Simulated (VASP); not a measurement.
TeOs: relaxation of cell and atoms with PBE

TeOs:

```xyz
2
Lattice="3.6111 0.0000 0.0000 0.0000 3.6111 0.0000 0.0000 0.0000 3.7697" Properties=species:S:1:pos:R:3 pbc="T T T"
Te    1.8056    1.8056    1.8849
Os    0.0000    0.0000    0.0000
```

The cell was built by a generator and needn't be a form met in nature.

The cell isn't the ideal one: species swapped into the VRu type (P4/mmm, No. 123).

```
Program                : VASP 6.6.1
Task                   : relaxation of cell and atoms
Functional             : PBE
Potentials or basis    : VASP PAW PBE potentials, release 64 (Te, Os)
Cutoff                 : 600 eV
k mesh                 : 6 × 6 × 4
Occupations            : gaussian, width 0.1 eV
Spin                   : no spin polarisation
Dipole correction      : no
Further INCAR settings : ALGO = Normal; EDIFF = 1e-07; IBRION = 2; EDIFFG = -0.04; NSW = 90; ISIF = 3
```

```yaml
Relaxed_volume: 18.48 Å³/atom
Relaxed_cell: a = 3.292 Å, b = 3.292 Å, c = 3.409 Å, α = 90.00°, β = 90.00°, γ = 90.00°
Space_group_after_relaxing_to_0.05_Å: P4/mmm (No. 123)
Energy_gained_by_relaxing: 594.4 meV/atom
Ionic_steps: 5
Pressure_after_relaxing: -0.1 GPa
Band_gap_on_the_k_mesh: none (metal or under the smearing width)
```

Stress tensor (GPa, compression positive):
```
-0.24  0.00  0.00
 0.00 -0.24  0.00
 0.00  0.00  0.25
```

Step by step:
```tsv
step	energy change (eV)	largest force (eV/Å)	pressure (GPa)	volume (Å³)
1	0.0000	0.0000	-23.53	49.16
2	1.0531	0.0000	103.57	27.69
3	-1.1806	0.0000	-3.33	37.71
4	-1.1874	0.0000	-1.35	37.25
5	-1.1888	0.0000	-0.08	36.95
```

Final structure:
```cif
data_structure
_symmetry_space_group_name_H-M 'P 1'
_symmetry_Int_Tables_number 1
_cell_length_a 3.2925
_cell_length_b 3.2925
_cell_length_c 3.4086
_cell_angle_alpha 90.000
_cell_angle_beta 90.000
_cell_angle_gamma 90.000
_cell_volume 36.95
loop_
_atom_site_label
_atom_site_type_symbol
_atom_site_fract_x
_atom_site_fract_y
_atom_site_fract_z
_atom_site_occupancy
Te1 Te 0.50000 0.50000 0.50000 1
Os1 Os 0.00000 0.00000 0.00000 1
```

Levels at points of the mesh, in eV from the Fermi level:
```
           k point  band 5  band 6  band 7  band 8  band 9  band 10
(0.00, 0.00, 0.00)   -1.11   -1.11   -1.11   -1.11   -0.94     1.82
(0.50, 0.00, 0.00)   -3.47   -1.00    0.23    3.96    4.07     4.63
(0.50, 0.50, 0.00)   -2.34   -2.34   -0.49    0.29    0.71     1.53
(0.00, 0.00, 0.50)   -3.60   -0.88   -0.22    4.11    4.11     4.87
(0.50, 0.00, 0.50)   -2.13   -2.04   -0.22    0.08    1.15     1.21
(0.50, 0.50, 0.50)    0.16    0.36    1.03    1.10    1.10     3.11
```

Run time: 40 s on 1 thread of AMD EPYC 9R45 96-Core Processor (Zen 5), with other jobs on the host, peak memory 0.16 GiB.

Caveat: the k mesh is coarse (spacing up to 0.42 Å⁻¹), so the values aren't converged; the volume moved by over 15 % at a fixed basis, so the end points are rough. The run has no spin-orbit coupling, so splittings on Os, Te are missing.
